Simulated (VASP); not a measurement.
These are AM05 GGA, VASP's PBE PAW potentials (set 64) (plane waves; VASP) values and carry that method's errors.

Input for VASP

**INCAR**
```
LREAL  =  .FALSE.   # projection in real space or not
ALGO  =  Normal   # blocked Davidson
LMAXMIX  =  4
NSW  =  60   # most ionic steps
GGA  =  AM   # AM05
LCHARG  =  .FALSE.
SYSTEM  =  Te
ISMEAR  =  0   # Gaussian
LASPH  =  .TRUE.
EDIFFG  =  -0.02   # ionic stop
IBRION  =  2
PREC  =  Accurate
NELM  =  100   # most electronic steps
SIGMA  =  0.05   # width (eV)
ISIF  =  3   # ions, shape and volume
EDIFF  =  1E-6   # SCF stop (eV)
LWAVE  =  .FALSE.
ENCUT  =  520   # plane-wave cut-off (eV)
```

KPOINTS:
```
Automatic mesh
0
Gamma
5 5 4
0 0 0
```

POSCAR:
```
Te
1.0
  2.2301754159  -3.8627768293   0.0000000000
  2.2301754159   3.8627768293   0.0000000000
  0.0000000000   0.0000000000   5.8407526904
Te
3
Direct
  1.0000000000   0.2721271427   0.6666670000
  0.7278728573   0.7278728573   1.0000000000
  0.2721271427   1.0000000000   0.3333330000
```

POTCAR, in this order: Te (PBE.64 set). Program: vasp_std.

Output

OSZICAR:
```
       N       E                     dE             d eps       ncg     rms          rms(c)
DAV:   1     0.785780885052E+02    0.78578E+02   -0.66583E+03   442   0.111E+03
DAV:   2    -0.416256341907E+01   -0.82741E+02   -0.79826E+02   625   0.154E+02
DAV:   3    -0.960448823495E+01   -0.54419E+01   -0.53917E+01   512   0.455E+01
DAV:   4    -0.970066199151E+01   -0.96174E-01   -0.96127E-01   573   0.740E+00
DAV:   5    -0.970238561870E+01   -0.17236E-02   -0.17236E-02   528   0.914E-01    0.134E+01
DAV:   6    -0.968242031980E+01    0.19965E-01   -0.16822E-02   507   0.894E-01    0.843E+00
DAV:   7    -0.967659254589E+01    0.58278E-02   -0.35739E-02   447   0.133E+00    0.304E-01
DAV:   8    -0.967613070156E+01    0.46184E-03   -0.57407E-03   442   0.490E-01    0.107E-01
DAV:   9    -0.967616979548E+01   -0.39094E-04   -0.16279E-04   584   0.978E-02    0.760E-02
DAV:  10    -0.967621472633E+01   -0.44931E-04   -0.55517E-05   447   0.521E-02    0.119E-02
DAV:  11    -0.967621480563E+01   -0.79297E-07   -0.13989E-05   472   0.254E-02    0.669E-03
DAV:  12    -0.967621520608E+01   -0.40046E-06   -0.12951E-06   311   0.809E-03
   1 F= -.96762152E+01 E0= -.96762152E+01  d E =-.967622E+01
       N       E                     dE             d eps       ncg     rms          rms(c)
DAV:   1    -0.967899081074E+01   -0.27760E-02   -0.80292E-02   447   0.149E+00    0.261E-01
DAV:   2    -0.967861964279E+01    0.37117E-03   -0.23373E-03   467   0.310E-01    0.815E-02
DAV:   3    -0.967843990353E+01    0.17974E-03   -0.25268E-04   517   0.963E-02    0.578E-02
DAV:   4    -0.967841292791E+01    0.26976E-04   -0.63534E-05   467   0.473E-02    0.428E-02
DAV:   5    -0.967841162494E+01    0.13030E-05   -0.81929E-06   462   0.197E-02    0.409E-03
DAV:   6    -0.967841142921E+01    0.19574E-06   -0.59619E-07   226   0.555E-03
   2 F= -.96784114E+01 E0= -.96784114E+01  d E =-.219622E-02
       N       E                     dE             d eps       ncg     rms          rms(c)
DAV:   1    -0.968736792522E+01   -0.89563E-02   -0.72231E-01   442   0.447E+00    0.779E-01
DAV:   2    -0.968392206469E+01    0.34459E-02   -0.20892E-02   472   0.926E-01    0.246E-01
DAV:   3    -0.968224057032E+01    0.16815E-02   -0.23542E-03   502   0.292E-01    0.172E-01
DAV:   4    -0.968200625561E+01    0.23431E-03   -0.53773E-04   482   0.137E-01    0.132E-01
DAV:   5    -0.968199976164E+01    0.64940E-05   -0.76368E-05   462   0.600E-02    0.120E-02
DAV:   6    -0.968199849020E+01    0.12714E-05   -0.61203E-06   497   0.172E-02    0.106E-02
DAV:   7    -0.968199791794E+01    0.57226E-06   -0.14640E-06   311   0.852E-03
   3 F= -.96819979E+01 E0= -.96819979E+01  d E =-.578271E-02
       N       E                     dE             d eps       ncg     rms          rms(c)
DAV:   1    -0.968252207500E+01   -0.52358E-03   -0.47250E-02   442   0.114E+00    0.202E-01
DAV:   2    -0.968228982701E+01    0.23225E-03   -0.13622E-03   472   0.237E-01    0.639E-02
DAV:   3    -0.968217601977E+01    0.11381E-03   -0.15830E-04   497   0.753E-02    0.437E-02
DAV:   4    -0.968216002649E+01    0.15993E-04   -0.34760E-05   482   0.347E-02    0.350E-02
DAV:   5    -0.968215845559E+01    0.15709E-05   -0.56812E-06   462   0.163E-02    0.374E-03
DAV:   6    -0.968215838236E+01    0.73229E-07   -0.41218E-07   221   0.470E-03
   4 F= -.96821584E+01 E0= -.96821584E+01  d E =-.594318E-02
       N       E                     dE             d eps       ncg     rms          rms(c)
DAV:   1    -0.969097660735E+01   -0.88182E-02   -0.25814E-01   442   0.257E+00    0.468E-01
DAV:   2    -0.968482313149E+01    0.61535E-02   -0.93760E-03   442   0.619E-01    0.282E-01
DAV:   3    -0.968221265619E+01    0.26105E-02   -0.38184E-03   447   0.316E-01    0.166E-01
DAV:   4    -0.968192556856E+01    0.28709E-03   -0.61087E-04   492   0.125E-01    0.285E-01
DAV:   5    -0.968190716387E+01    0.18405E-04   -0.44556E-05   585   0.428E-02    0.241E-02
DAV:   6    -0.968190611405E+01    0.10498E-05   -0.20352E-06   408   0.971E-03    0.154E-02
DAV:   7    -0.968190663352E+01   -0.51947E-06   -0.22355E-07   226   0.371E-03
   5 F= -.96819066E+01 E0= -.96819066E+01  d E =0.251749E-03
       N       E                     dE             d eps       ncg     rms          rms(c)
DAV:   1    -0.968539144140E+01   -0.34853E-02   -0.78118E-02   442   0.141E+00    0.257E-01
DAV:   2    -0.968352055007E+01    0.18709E-02   -0.28555E-03   442   0.343E-01    0.162E-01
DAV:   3    -0.968274296300E+01    0.77759E-03   -0.10253E-03   447   0.165E-01    0.820E-02
DAV:   4    -0.968262581021E+01    0.11715E-03   -0.24451E-04   472   0.776E-02    0.157E-01
DAV:   5    -0.968262907937E+01   -0.32692E-05   -0.15077E-05   595   0.250E-02    0.220E-02
DAV:   6    -0.968263023901E+01   -0.11596E-05   -0.57575E-07   256   0.541E-03    0.311E-03
DAV:   7    -0.968263028807E+01   -0.49054E-07   -0.10514E-07   221   0.251E-03
   6 F= -.96826303E+01 E0= -.96826303E+01  d E =-.471906E-03
       N       E                     dE             d eps       ncg     rms          rms(c)
DAV:   1    -0.968300562469E+01   -0.37539E-03   -0.20639E-02   442   0.833E-01    0.682E-02
DAV:   2    -0.968301894001E+01   -0.13315E-04   -0.83753E-04   502   0.192E-01    0.382E-02
DAV:   3    -0.968299012386E+01    0.28816E-04   -0.39073E-05   482   0.381E-02    0.177E-02
DAV:   4    -0.968298209035E+01    0.80335E-05   -0.14940E-05   472   0.195E-02    0.284E-02
DAV:   5    -0.968298126792E+01    0.82243E-06   -0.43514E-07   221   0.524E-03
   7 F= -.96829813E+01 E0= -.96829813E+01  d E =-.350980E-03
       N       E                     dE             d eps       ncg     rms          rms(c)
DAV:   1    -0.968339184220E+01   -0.40975E-03   -0.11194E-01   442   0.194E+00    0.156E-01
DAV:   2    -0.968346410621E+01   -0.72264E-04   -0.45185E-03   502   0.446E-01    0.867E-02
DAV:   3    -0.968330463385E+01    0.15947E-03   -0.21723E-04   482   0.891E-02    0.425E-02
DAV:   4    -0.968326316915E+01    0.41465E-04   -0.76492E-05   472   0.442E-02    0.674E-02
DAV:   5    -0.968326117338E+01    0.19958E-05   -0.28054E-06   462   0.120E-02    0.280E-02
DAV:   6    -0.968325838015E+01    0.27932E-05   -0.41969E-06   397   0.105E-02    0.957E-03
DAV:   7    -0.968325872172E+01   -0.34157E-06   -0.13960E-07   221   0.277E-03
   8 F= -.96832587E+01 E0= -.96832587E+01  d E =-.628434E-03
```

### OUTCAR
```
------------------------ aborting loop because EDIFF is reached ----------------------------------------
  FORCE on cell =-STRESS in cart. coord.  units (eV):
  Direction    XX          YY          ZZ          XY          YZ          ZX
  --------------------------------------------------------------------------------------
  Total       -0.0003860     -0.0003860      0.0021152      0.0000000     -0.0000000     -0.0000000
  in kB       -0.0062786     -0.0062786      0.0344052      0.0000000     -0.0000000     -0.0000000
  external PRESSURE =       0.0072827 kB  Pullay stress =       0.0000000 kB
  volume of cell :       98.50
      direct lattice vectors                 reciprocal lattice vectors
     2.187289046 -3.788495474 -0.000000000     0.228593473 -0.131978513 -0.000000000
     2.187289046  3.788495474  0.000000000     0.228593473  0.131978513 -0.000000000
     0.000000000 -0.000000000  5.943489291    -0.000000000 -0.000000000  0.168251334
 POSITION                                       TOTAL-FORCE (eV/Angst)
 -----------------------------------------------------------------------------------
      0.60481      1.04756      3.96233        -0.001795     -0.003109      0.000000
      3.16496     -0.00000      0.00000         0.003590     -0.000000     -0.000000
      0.60481     -1.04756      1.98116        -0.001795      0.003109     -0.000000
 -----------------------------------------------------------------------------------
    total drift:                               -0.000188     -0.000398      0.000014
  FREE ENERGIE OF THE ION-ELECTRON SYSTEM (eV)
  ---------------------------------------------------
  free  energy   TOTEN  =        -9.6832587217 eV

  energy  without entropy=       -9.6832587217  energy(sigma->0) =       -9.68325872

 reached required accuracy - stopping structural energy minimisation
```
(Selected blocks of OUTCAR.)

### CONTCAR
```
Te
   1.00000000000000
     2.1872890455423244   -3.7884954741831471   -0.0000000000000000
     2.1872890455423244    3.7884954741831471    0.0000000000000000
     0.0000000000000000   -0.0000000000000000    5.9434892912934911
  Te
     3
Direct
     0.0000000000007507    0.2765104056741160    0.6666669999999968
     0.7234895943251334    0.7234895943251334    0.0000000000000000
     0.2765104056741160    0.0000000000007507    0.3333330000000032
```

**OUTCAR**
```
 val. band max:        6.1797081178   @ k =   0.4000   0.2000   0.5000

 cond. band min:       6.6625141291   @ k =   0.0000   0.0000   0.5000


 Fermi energy:         6.4111594755

 k-point     1 :       0.0000    0.0000    0.0000
  band No.  band energies     occupation
      1      -7.5007      2.00000
      2      -4.1482      2.00000
      3      -4.1482      2.00000
      4       3.2795      2.00000
      5       3.6171      2.00000
      6       3.6172      2.00000
      7       4.5731      2.00000
      8       4.5731      2.00000
      9       5.3177      2.00000
     10       7.2890      0.00000
     11       7.2890      0.00000
     12       7.9415      0.00000
     13      11.1931      0.00000

 k-point     2 :       0.2000    0.0000    0.0000
  band No.  band energies     occupation
      1      -7.2085      2.00000
      2      -4.2370      2.00000
      3      -4.0595      2.00000
      4       1.8263      2.00000
      5       2.5813      2.00000
      6       3.0130      2.00000
      7       5.1521      2.00000
      8       5.3394      2.00000
      9       5.4694      2.00000
     10       7.0750      0.00000
     11       7.2367      0.00000
     12       7.7482      0.00000
     13      10.2380      0.00000

 k-point     3 :       0.4000    0.0000    0.0000
  band No.  band energies     occupation
      1      -6.4921      2.00000
      2      -4.7631      2.00000
      3      -3.8883      2.00000
      4       1.2546      2.00000
      5       1.7739      2.00000
      6       2.4602      2.00000
      7       3.1444      2.00000
      8       5.3922      2.00000
      9       5.5234      2.00000
     10       6.9919      0.00000
     11       7.0967      0.00000
     12       9.1282      0.00000
     13       9.6790      0.00000

 k-point     4 :       0.2000    0.2000    0.0000
  band No.  band energies     occupation
      1      -6.6877      2.00000
      2      -4.4303      2.00000
      3      -4.1002      2.00000
...
```

Energy and stress use the plane-wave basis of the starting cell. Unless said otherwise, spin-orbit coupling is left out, though it shifts the bands of the heavy elements here.

The compound is Te in the trig structure. This run relaxes it. Symmetry was kept, so distortions that lower it aren't found. The start is the result of an earlier pass. The band edges printed are only those on the 5×5×4 mesh. It misses the H point, near which trigonal tellurium has its band edges, so the gap read from them is too wide.
